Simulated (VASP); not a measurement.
Output of a VASP run:

File OSZICAR:
```
       N       E                     dE             d eps       ncg     rms          rms(c)
DAV:   1     0.830654742688E+03    0.83065E+03   -0.32169E+04  2192   0.299E+03
DAV:   2     0.125014330931E+03   -0.70564E+03   -0.67839E+03  1728   0.862E+02
DAV:   3    -0.233866378351E+02   -0.14840E+03   -0.14214E+03  2048   0.208E+02
DAV:   4    -0.340122683428E+02   -0.10626E+02   -0.10531E+02  2088   0.634E+01
DAV:   5    -0.342878635701E+02   -0.27560E+00   -0.27527E+00  1992   0.110E+01    0.655E+00
DAV:   6    -0.339157447592E+02    0.37212E+00   -0.80718E-01  2416   0.455E+00    0.408E+00
DAV:   7    -0.339106108650E+02    0.51339E-02   -0.28676E-01  2144   0.191E+00    0.118E+00
DAV:   8    -0.339088090108E+02    0.18019E-02   -0.29810E-02  2344   0.128E+00    0.210E-01
DAV:   9    -0.339092378961E+02   -0.42889E-03   -0.41026E-03  2032   0.491E-01    0.822E-02
DAV:  10    -0.339093115674E+02   -0.73671E-04   -0.39084E-04  2016   0.973E-02    0.349E-02
DAV:  11    -0.339093488164E+02   -0.37249E-04   -0.70621E-05  2224   0.634E-02    0.119E-02
DAV:  12    -0.339093452240E+02    0.35924E-05   -0.12340E-05  1824   0.185E-02    0.356E-03
DAV:  13    -0.339093457327E+02   -0.50865E-06   -0.25146E-06  1424   0.911E-03
   1 F= -.33909346E+02 E0= -.33909346E+02  d E =-.934264E-15
```

**OUTCAR**
```
------------------------ aborting loop because EDIFF is reached ----------------------------------------
  FORCE on cell =-STRESS in cart. coord.  units (eV):
  Direction    XX          YY          ZZ          XY          YZ          ZX
  --------------------------------------------------------------------------------------
  Total       -0.0421583      0.2503804     -0.6413616      0.0000000     -0.0000000      0.0000000
  in kB       -0.3437290      2.0414250     -5.2292093      0.0000000     -0.0000000      0.0000000
  external PRESSURE =      -1.1771711 kB  Pullay stress =       0.0000000 kB
  volume of cell :      196.51
      direct lattice vectors                 reciprocal lattice vectors
    11.276718566  0.000000000  0.000000000     0.088678279  0.000000000  0.000000000
     0.000000000  3.905036750  0.000000000     0.000000000  0.256079536  0.000000000
     0.000000000  0.000000000  4.462411989     0.000000000  0.000000000  0.224094056
  FREE ENERGIE OF THE ION-ELECTRON SYSTEM (eV)
  ---------------------------------------------------
  free  energy   TOTEN  =       -33.9093457327 eV

  energy  without entropy=      -33.9093457327  energy(sigma->0) =      -33.90934573
```
(Selected blocks of OUTCAR.)

POSCAR:
```
GeSe
1
   11.2767185662     0.0000000000     0.0000000000
    0.0000000000     3.9050367503     0.0000000000
    0.0000000000     0.0000000000     4.4624119886
Ge Se
4 4
Direct
  0.1295142521   0.2500000000   0.1167763940
  0.3704857479   0.7500000000   0.6167763940
  0.8704857479   0.7500000000   0.8832236060
  0.6295142521   0.2500000000   0.3832236060
  0.8536660326   0.2500000000   0.4968955828
  0.6463339674   0.7500000000   0.9968955828
  0.1463339674   0.7500000000   0.5031044172
  0.3536660326   0.2500000000   0.0031044172
```

### Question
Write an INCAR and KPOINTS that could have produced this output.

### Answer
One answer among several that fit: the input of the run itself, PBE GGA, plane waves, VASP's PBE PAW potentials (set 64).

### INCAR
```
SYSTEM = GeSe
PREC = Accurate
ENCUT = 400
EDIFF = 1E-6
NELM = 100
ALGO = Normal
LREAL = .FALSE.
LASPH = .TRUE.
ISMEAR = 0
SIGMA = 0.05
GGA = PE
LMAXMIX = 4
LWAVE = .TRUE.
LCHARG = .FALSE.
```

**KPOINTS**
```
Automatic mesh
0
Gamma
2 4 4
0 0 0
```

POTCAR, in this order: Ge_d Se (PBE.64 set). Program: vasp_std.

Without a dispersion term in the relaxation, distances and binding between the weakly bound layers, chains or molecules are unreliable, and so is what depends on them.

The structure was generated: GeSe was put into the GeS type (Pnma), which need not be its known phase. It was relaxed first.
